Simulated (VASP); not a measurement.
# ZrGa (F-43m) in VASP: notebook

Runs on ZrGa. Level: PBE. Tasks: single point, relaxation of cell and atoms.

Program: VASP 6.6.1. These are calculated values, not measurements. Logs are shortened: lines on timing, memory, paths and dates and some standing lists are left out, and cuts for length are marked.

## 1. The cell of the first run

It takes space group F-43m (No. 216, cubic). The conventional cell has a = 6.116 Å, b = 6.116 Å, c = 6.116 Å, α = 90.00°, β = 90.00°, γ = 90.00°. Zr (site symmetry -43m) has 4 Ga at 2.65 Å within 3.5 Å. Ga (site symmetry -43m) has 4 Zr at 2.65 Å within 3.5 Å.

The cell was built from a structure type or drawn by symmetry, and may not be a known phase.

## 2. Single point, PBE

The input, INCAR:

```
ALGO = Normal
EDIFF = 1E-6
ENCUT = 520
GGA = PE
ISIF = 2
ISMEAR = 0
LASPH = True
LCHARG = False
LREAL = False
LWAVE = False
NBANDS = 20
NELM = 100
PREC = Accurate
SIGMA = 0.1
```

The input, KPOINTS:

```
k-points
0
Gamma
  16 16 16
```

The input, POSCAR:

```
ZrGa
1.0
    0.0000000000      3.0581907789      3.0581907789
    3.0581907789      0.0000000000      3.0581907789
    3.0581907789      3.0581907789      0.0000000000
Zr Ga
1 1
Direct
    0.0000000000      0.0000000000      0.0000000000
    0.7500000000      0.7500000000      0.7500000000
```

Potentials or basis: VASP PAW PBE potentials, release 64 (Zr_sv, Ga_d).

Launch:

```sh
$ cat potpaw_PBE.64/Zr_sv/POTCAR potpaw_PBE.64/Ga_d/POTCAR > POTCAR
$ mpirun -np 1 vasp_std > vasp.out
```

OUTCAR:

```text
EDIFF = 1E-6
   ENCUT = 520
   GGA = PE
   ISIF = 2
   ISMEAR = 0
   LASPH = True
   LREAL = False
   NELM = 100
   PREC = Accurate

 ion  position               nearest neighbor table
   1  0.000  0.000  0.000-   2 2.65   2 2.65   2 2.65   2 2.65
   2  0.750  0.750  0.750-   1 2.65   1 2.65   1 2.65   1 2.65

  LATTYP: Found a face centered cubic cell.
 ALAT       =     6.1163815578

  Lattice vectors:

 A1 = (   0.0000000000,   3.0581907789,   3.0581907789)
 A2 = (   3.0581907789,   0.0000000000,   3.0581907789)
 A3 = (   3.0581907789,   3.0581907789,   0.0000000000)

Analysis of symmetry for initial positions (statically):
=====================================================================
 Subroutine PRICEL returns:
 Original cell was already a primitive cell.

 Routine SETGRP: Setting up the symmetry group for a
 face centered cubic supercell.

 Subroutine GETGRP returns: Found 24 space group operations
 (whereof 24 operations were pure point group operations)
 out of a pool of 48 trial point group operations.

The static configuration has the point symmetry T_d .

Analysis of symmetry for dynamics (positions and initial velocities):
=====================================================================
 Subroutine PRICEL returns:
 Original cell was already a primitive cell.

 Routine SETGRP: Setting up the symmetry group for a
 face centered cubic supercell.

 Subroutine GETGRP returns: Found 24 space group operations
 (whereof 24 operations were pure point group operations)
 out of a pool of 48 trial point group operations.

The dynamic configuration has the point symmetry T_d .

 Subroutine INISYM returns: Found 24 space group operations
 (whereof 24 operations are pure point group operations),
 and found     1 'primitive' translations

----------------------------------------------------------------------------------------

                                     Primitive cell

  volume of cell :      57.2036

  direct lattice vectors                    reciprocal lattice vectors
     0.000000000  3.058190779  3.058190779    -0.163495359  0.163495359  0.163495359
     3.058190779  0.000000000  3.058190779     0.163495359 -0.163495359  0.163495359
     3.058190779  3.058190779  0.000000000     0.163495359  0.163495359 -0.163495359

  length of vectors
     4.324934876  4.324934876  4.324934876     0.283182269  0.283182269  0.283182269

  position of ions in fractional coordinates (direct lattice)
     0.000000000  0.000000000  0.000000000
     0.750000000  0.750000000  0.750000000

  ion indices of the primitive-cell ions
   primitive index   ion index
                 1           1
                 2           2

----------------------------------------------------------------------------------------

 KPOINTS: k-points

Automatic generation of k-mesh.
 Grid dimensions read from file:
 generate k-points for:   16   16   16

 Generating k-lattice:

  Cartesian coordinates                     Fractional coordinates (reciprocal lattice)
    -0.010218460  0.010218460  0.010218460     0.062500000  0.000000000  0.000000000
     0.010218460 -0.010218460  0.010218460     0.000000000  0.062500000  0.000000000
     0.010218460  0.010218460 -0.010218460     0.000000000  0.000000000  0.062500000

  Length of vectors
     0.017698892  0.017698892  0.017698892

  Shift w.r.t. Gamma in fractional coordinates (k-lattice)
     0.000000000  0.000000000  0.000000000

 Subroutine IBZKPT returns following result:
 ===========================================

 Found    145 irreducible k-points:

 Following reciprocal coordinates:
            Coordinates               Weight
  0.000000  0.000000  0.000000      1.000000
  0.062500  0.000000  0.000000      8.000000
  0.125000  0.000000  0.000000      8.000000
  0.187500  0.000000  0.000000      8.000000
  0.250000  0.000000  0.000000      8.000000
  0.312500  0.000000  0.000000      8.000000
[... 16 lines left out ...]
 -0.125000  0.062500  0.000000     24.000000
 -0.062500  0.062500  0.000000     12.000000
 [... further k-points ...]
   k-points           NKPTS =    145   k-points in BZ     NKDIM =    145   number of bands    NBANDS=     20
   number of dos      NEDOS =    301   number of ions     NIONS =      2
   total plane-waves  NPLWV =  32768
   dimension x,y,z NGX =    32 NGY =   32 NGZ =   32
   dimension x,y,z NGXF=    64 NGYF=   64 NGZF=   64
   ions per type =               1   1
   NGX,Y,Z   is equivalent  to a cutoff of  12.30, 12.30, 12.30 a.u.
   NGXF,Y,Z  is equivalent  to a cutoff of  24.60, 24.60, 24.60 a.u.
 SYSTEM =  unknown system
   PREC   = accura    normal or accurate (medium, high low for compatibility)
   ISTART =      0    job   : 0-new  1-cont  2-samecut
   ICHARG =      2    charge: 1-file 2-atom 10-const
   ISPIN  =      1    spin polarized calculation?
   LNONCOLLINEAR =      F non collinear calculations
   LSORBIT =      F    spin-orbit coupling
   LASPH  =      T    aspherical Exc in radial PAW
   ENCUT  =  520.0 eV  38.22 Ry    6.18 a.u.   8.04  8.04  8.04*2*pi/ulx,y,z
   NELM   =    100;   NELMIN=  2; NELMDL= -5     # of ELM steps
   EDIFF  = 0.1E-05   stopping-criterion for ELM
   LREAL  =      F    real-space projection
   EDIFFG = 0.1E-04   stopping-criterion for IOM
   NSW    =      0    number of steps for IOM
   IBRION =     -1    ionic relax: 0-MD 1-quasi-New 2-CG
   NFREE  =      0    steps in history (QN), initial steepest desc. (CG)
   ISIF   =      2    stress and relaxation
   ISYM   =      2    0-nonsym 1-usesym 2-fastsym
   POTIM  = 0.5000    time-step for ionic-motion
   TEBEG  =    0.0;   TEEND  =   0.0 temperature during run
   PSTRESS=    0.0 pullay stress
   NELECT =      25.0000    total number of electrons
   NUPDOWN=      -1.0000    fix difference up-down
   EMIN   =  10.00;   EMAX   =-10.00  energy-range for DOS
   EFERMI =   0.00;   METHOD = LEGACY
   ISMEAR =     0;   SIGMA  =   0.10  broadening in eV -4-tet -1-fermi 0-gaus
   EFERMI_NEDOS =   21; number of points for ismear=-14 and -15
   IALGO  =     38    algorithm
   IMIX   =      4    mixing-type and parameters
     AMIX     =   0.40;   BMIX     =  1.00
     AMIX_MAG =   1.60;   BMIX_MAG =  1.00
  volume/ion in A,a.u.               =      28.60       193.01
  Fermi-wavevector in a.u.,A,eV,Ry     =   1.242358  2.347717 20.999975  1.543455
  Thomas-Fermi vector in A             =   2.376716
   LORBIT       =      0    0 simple, 1 ext, 2 COOP (PROOUT), +10 PAW based schemes
   GGA     = PE    functional components
   LHFCALC =     F    Hartree Fock is set to
   AEXX    =    0.0000 exact exchange contribution
   IVDW    =     0    specifies the selected vdW correction
   LEPSILON=     F    determine dielectric tensor
   LRPA    =     F    only Hartree local field effects (RPA)
 non-spin polarized calculation
 Gauss-broadening in eV      SIGMA  =   0.10
  energy-cutoff  :      520.00
  volume of cell :       57.20
 maximum number of plane-waves:      1572
   NGX = 17   NGY = 17   NGZ = 17

 number of electron      24.9999987 magnetization

 Free energy of the ion-electron system (eV)
  ---------------------------------------------------
  ext. energy  EPLUGINS =         0.00000000
  ---------------------------------------------------
  free energy    TOTEN  =        -9.84016904 eV

  energy without entropy =       -9.82963301  energy(sigma->0) =       -9.83490102

 E-fermi :   4.0338     XC(G=0):  -9.3781

 val. band max:        4.0181686169   @ k =  -0.4375   0.2500   0.0625
 cond. band min:       4.0348770620   @ k =  -0.3750   0.2500   0.0000
 fundamental gap:      0.0167084451
 Fermi energy:         4.0338007937

 k-point     1 :       0.0000    0.0000    0.0000
  band No.  band energies     occupation
      1     -45.0713      2.00000
      2     -23.0915      2.00000
      3     -23.0915      2.00000
      4     -23.0915      2.00000
      5     -10.0437      2.00000
      6     -10.0437      2.00000
[... 12 lines left out ...]
     19      11.7428      0.00000
     20      13.1130      0.00000

 k-point     2 :       0.0625    0.0000    0.0000
  band No.  band energies     occupation
      1     -45.0713      2.00000
      2     -23.0933      2.00000
      3     -23.0918      2.00000
      4     -23.0918      2.00000
      5     -10.0447      2.00000
      6     -10.0447      2.00000
[... 12 lines left out ...]
     19      11.7384      0.00000
     20      12.9674      0.00000

 k-point     3 :       0.1250    0.0000    0.0000
  band No.  band energies     occupation
      1     -45.0710      2.00000
      2     -23.0984      2.00000
      3     -23.0925      2.00000
      4     -23.0925      2.00000
      5     -10.0473      2.00000
      6     -10.0468      2.00000
[... 12 lines left out ...]
     19      11.6451      0.00000
     20      12.6009      0.00000

 k-point     4 :       0.1875    0.0000    0.0000
  band No.  band energies     occupation
      1     -45.0706      2.00000
      2     -23.1060      2.00000
      3     -23.0935      2.00000
      4     -23.0935      2.00000
      5     -10.0512      2.00000
      6     -10.0488      2.00000
[... 12 lines left out ...]
     19      11.3404      0.00000
     20      12.2920      0.00000

 k-point     5 :       0.2500    0.0000    0.0000
  band No.  band energies     occupation
      1     -45.0701      2.00000
      2     -23.1149      2.00000
      3     -23.0947      2.00000
      4     -23.0947      2.00000
      5     -10.0560      2.00000
      6     -10.0502      2.00000
[... 12 lines left out ...]
     19      10.8588      0.00000
     20      12.3192      0.00000
[... 353 lines left out ...]
      6     -10.0522      2.00000
[... 12 lines left out ...]
     19      10.9713      0.00000
     20      12.4030      0.00000

 k-point    22 :      -0.1875    0.0625    0.0000
  band No.  band energies     occupation
      1     -45.0703      2.00000
      2     -23.1093      2.00000
      3     -23.0955      2.00000
      4     -23.0935      2.00000
      5     -10.0533      2.00000
      6     -10.0510      2.00000
[... 12 lines left out ...]
     19      11.5350      0.00000
     20      12.2481      0.00000

 k-point    23 :      -0.1250    0.0625    0.0000
  band No.  band energies     occupation
      1     -45.0708      2.00000
      2     -23.1015      2.00000
      3     -23.0941      2.00000
      4     -23.0925      2.00000
      5     -10.0496      2.00000
      6     -10.0491      2.00000
[... 12 lines left out ...]
     19      11.9161      0.00000
     20      12.5395      0.00000

 k-point    24 :      -0.0625    0.0625    0.0000
  band No.  band energies     occupation
      1     -45.0711      2.00000
      2     -23.0959      2.00000
      3     -23.0928      2.00000
      4     -23.0919      2.00000
      5     -10.0468      2.00000
      6     -10.0467      2.00000
[... 12 lines left out ...]
     19      11.9362      0.00000
     20      12.9361      0.00000

 [... further k-points ...]

------------------------ aborting loop because EDIFF is reached ----------------------------------------

  FORCE on cell =-STRESS in cart. coord.  units (eV):
  Direction    XX          YY          ZZ          XY          YZ          ZX
  --------------------------------------------------------------------------------------
  -------------------------------------------------------------------------------------
  Total        0.0506845      0.0506845      0.0506845      0.0000000      0.0000000      0.0000000
  in kB        1.4195860      1.4195860      1.4195860      0.0000000      0.0000000      0.0000000
  external PRESSURE =       1.4195860 kB  Pullay stress =       0.0000000 kB

 VOLUME and BASIS-vectors are now :
 -----------------------------------------------------------------------------
  energy-cutoff  :      520.00
  volume of cell :       57.20
      direct lattice vectors                 reciprocal lattice vectors
     0.000000000  3.058190779  3.058190779    -0.163495359  0.163495359  0.163495359
     3.058190779  0.000000000  3.058190779     0.163495359 -0.163495359  0.163495359
     3.058190779  3.058190779  0.000000000     0.163495359  0.163495359 -0.163495359

 POSITION                                       TOTAL-FORCE (eV/Angst)
 -----------------------------------------------------------------------------------
      0.00000      0.00000      0.00000        -0.000000     -0.000000     -0.000000
      4.58729      4.58729      4.58729         0.000000      0.000000      0.000000
 -----------------------------------------------------------------------------------
    total drift:                                0.000001      0.000001      0.000001

  FREE ENERGIE OF THE ION-ELECTRON SYSTEM (eV)
  ---------------------------------------------------
  free  energy   TOTEN  =        -9.8401690378 eV

  energy  without entropy=       -9.8296330100  energy(sigma->0) =       -9.83490102
```

Run time: 86 s. Hardware: 1 thread of Intel Xeon Platinum 8488C (Sapphire Rapids), shared host; peak memory 0.3 GiB.

Results:

* Free energy: -9.8402 eV
* Pressure: 0.1 GPa
* Band gap on the k mesh: zero (an odd number of electrons rules out a gap without spin polarisation)

Levels at points of the mesh, in eV from the Fermi level:
| k point | band 10 | band 11 | band 12 | band 13 | band 14 | band 15 | band 16 | band 17 |
| --- | --- | --- | --- | --- | --- | --- | --- | --- |
| (0.00, 0.00, 0.00) | -7.02 | -0.77 | -0.77 | -0.77 | 1.54 | 1.54 | 4.71 | 7.71 |
| (0.50, 0.00, 0.00) | -5.64 | -1.83 | -0.44 | -0.44 | 1.92 | 1.92 | 2.20 | 5.26 |
| (0.50, 0.50, 0.00) | -5.13 | -2.28 | 0.28 | 0.84 | 0.84 | 2.13 | 2.47 | 2.87 |

(Continued in part 2 of 2.)
